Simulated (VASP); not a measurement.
VASP input:

### INCAR
```
SYSTEM = Ga
PREC = Accurate
ENCUT = 180
EDIFF = 1E-6
NELM = 100
ALGO = Normal
LREAL = .FALSE.
LASPH = .TRUE.
ISMEAR = 1
SIGMA = 0.1
GGA = PE
LMAXMIX = 4
LWAVE = .FALSE.
LCHARG = .FALSE.
ISIF = 3
IBRION = 2
NSW = 40
EDIFFG = -0.01
```

**POSCAR**
```
Ga
1
    2.3052000000    -3.9066000000    -0.0000000000
    2.3052000000     3.9066000000     0.0000000000
    0.0000000000     0.0000000000     4.6206000000
Ga
4
Direct
  0.1549000000   0.8451000000   0.9190000000
  0.3451000000   0.6549000000   0.4190000000
  0.6549000000   0.3451000000   0.5810000000
  0.8451000000   0.1549000000   0.0810000000
```

**KPOINTS**
```
Automatic mesh
0
Gamma
6 6 5
0 0 0
```

POTCAR, in this order: Ga_d (PBE.64 set). Program: vasp_std.

What VASP printed:

### standard output
```
 POSCAR found type information on POSCAR Ga
 POSCAR found :  1 types and       4 ions
 Reading from existing POTCAR
 Reading from existing POTCAR
 LDA part: xc-table for (Slater+PW92), standard interpolation
 POSCAR, INCAR and KPOINTS ok, starting setup
 WAVECAR not read
 entering main loop
       N       E                     dE             d eps       ncg     rms          rms(c)
DAV:   1     0.219827661011E+03    0.21983E+03   -0.15662E+04  2562   0.133E+03
DAV:   2     0.764583907378E+01   -0.21218E+03   -0.20873E+03  2579   0.311E+02
DAV:   3    -0.685383958766E+01   -0.14500E+02   -0.14427E+02  2810   0.725E+01
DAV:   4    -0.705369281582E+01   -0.19985E+00   -0.19979E+00  2584   0.101E+01
DAV:   5    -0.705824807768E+01   -0.45553E-02   -0.45548E-02  2884   0.135E+00    0.439E+00
DAV:   6    -0.615583014266E+01    0.90242E+00   -0.24409E+00  2915   0.160E+01    0.156E+00
DAV:   7    -0.610586886747E+01    0.49961E-01   -0.39631E-01  3262   0.557E+00    0.458E-01
DAV:   8    -0.610584994500E+01    0.18922E-04   -0.32068E-02  2551   0.123E+00    0.434E-02
DAV:   9    -0.610593411432E+01   -0.84169E-04   -0.12656E-03  2937   0.307E-01    0.263E-02
DAV:  10    -0.610598941652E+01   -0.55302E-04   -0.19184E-04  2606   0.848E-02    0.104E-02
DAV:  11    -0.610598769432E+01    0.17222E-05   -0.19935E-05  2826   0.405E-02    0.229E-03
DAV:  12    -0.610598807474E+01   -0.38042E-06   -0.31020E-06  2099   0.938E-03
   1 F= -.61059881E+01 E0= -.61056818E+01  d E =-.610599E+01
 curvature:   0.00 expect dE= 0.000E+00 dE for cont linesearch  0.000E+00
 trial: gam= 0.00000 g(F)=  0.573E-02 g(S)=  0.189E+03 ort = 0.000E+00 (trialstep = 0.100E+01)
 search vector abs. value=  0.189E+03
 bond charge predicted

 -----------------------------------------------------------------------------
|                                                                             |
|     EEEEEEE  RRRRRR   RRRRRR   OOOOOOO  RRRRRR      ###     ###     ###     |
|     E        R     R  R     R  O     O  R     R     ###     ###     ###     |
|     E        R     R  R     R  O     O  R     R     ###     ###     ###     |
|     EEEEE    RRRRRR   RRRRRR   O     O  RRRRRR       #       #       #      |
|     E        R   R    R   R    O     O  R   R                               |
|     E        R    R   R    R   O     O  R    R      ###     ###     ###     |
|     EEEEEEE  R     R  R     R  OOOOOOO  R     R     ###     ###     ###     |
|                                                                             |
|     Orbital orthonormalization failed in the inversion of matrix            |
|     LAPACK: Routine ZPOTRF failed! kpoint: 1 spin: 1                        |
|                                                                             |
|     Possible solutions for this issue are:                                  |
|     - Please check whether the atoms are too close to each other.           |
|     - Decreasing POTIM might help during relaxations or MDs.                |
|     - Deleting CHGCAR or WAVECAR if incompatible with the structure.        |
|     - Try calculating without symmetrizing (ISYM = 0 or ISYM = -1).         |
|                                                                             |
|       ---->  I REFUSE TO CONTINUE WITH THIS SICK JOB ... BYE!!! <----       |
|                                                                             |
 -----------------------------------------------------------------------------
```

### Question
Read the log: what went wrong, and how is it fixed?

### Answer
The cause: ENCUT is too low for a cell relaxation, so a huge, spurious Pulay stress (g(S) = 0.189E+03 in the log) makes the first trial step change the cell far too much, and the next step fails. VASP stops with an error: Orbital orthonormalization failed in the inversion of matrix LAPACK: Routine ZPOTRF failed! kpoint: 1 spin: 1 Possible solutions for this issue are: - Please check whether the atoms are too close to each other. - Decreasing POTIM might help during relaxations or MDs. - Deleting CHGCAR or WAVECAR if incompatible with the structure. - Try calculating without symmetrizing (ISYM = 0 or ISYM = -1). ----> I REFUSE TO CONTINUE WITH THIS SICK JOB ... BYE!!! <---- To mend it, set ENCUT = 400.

The mended run (PBE GGA, plane waves, VASP's PBE PAW potentials (set 64)) converges, and its OSZICAR ends with
```
  10 F= -.11633803E+02 E0= -.11633656E+02  d E =-.753977E-04
```

The compound is Ga in the alpha structure. The mended run relaxed both the cell and the atoms at this level.
